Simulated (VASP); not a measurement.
Here is a VASP 6.6.1 calculation.

File INCAR:

```
SYSTEM = Si
PREC     = Accurate       ! precision mode
ENCUT    = 520            ! plane-wave cutoff, eV
EDIFF    = 1E-7           ! SCF threshold, eV
ISMEAR   = 0              ! smearing method
SIGMA    = 0.1            ! smearing width, eV
LREAL    = .FALSE.        ! projectors in reciprocal space
LASPH    = .TRUE.         ! aspherical terms in the spheres
NELM     = 80             ! most SCF steps
ALGO     = Normal         ! electronic algorithm
ISIF     = 2              ! what is computed and relaxed
LWAVE    = .FALSE.        ! write WAVECAR
LCHARG   = .FALSE.        ! write CHGCAR
GGA      = PE             ! functional
NBANDS   = 8              ! bands
```

KPOINTS

```
regular mesh
0
G
  30 30 30
  0 0 0
```

Contents of POSCAR:

```
Si
1.0
   -1.2754055382      1.2754055382      2.2799748380
    1.2754055382     -1.2754055382      2.2799748380
    1.2754055382      1.2754055382     -2.2799748380
Si
1
Direct
    0.0000000000      0.0000000000      0.0000000000
```

Potentials or basis: VASP PAW PBE potentials, release 64 (Si).

Command:

```sh
$ cat potpaw_PBE.64/Si/POTCAR > POTCAR
$ mpirun -np 1 vasp_std > vasp.out
```

Q: What does it give for the band gap on the k mesh?

A: Zero (band 2 reaches 19.26 eV, above the bottom of band 3 at 5.42 eV).

Q: What does it give for the pressure?

A: 0.0 GPa.

The PBE single point behind this took 92 s (wall time) on one MPI rank of Intel Xeon 6975P-C (Granite Rapids). The host was shared, so the time is rough.
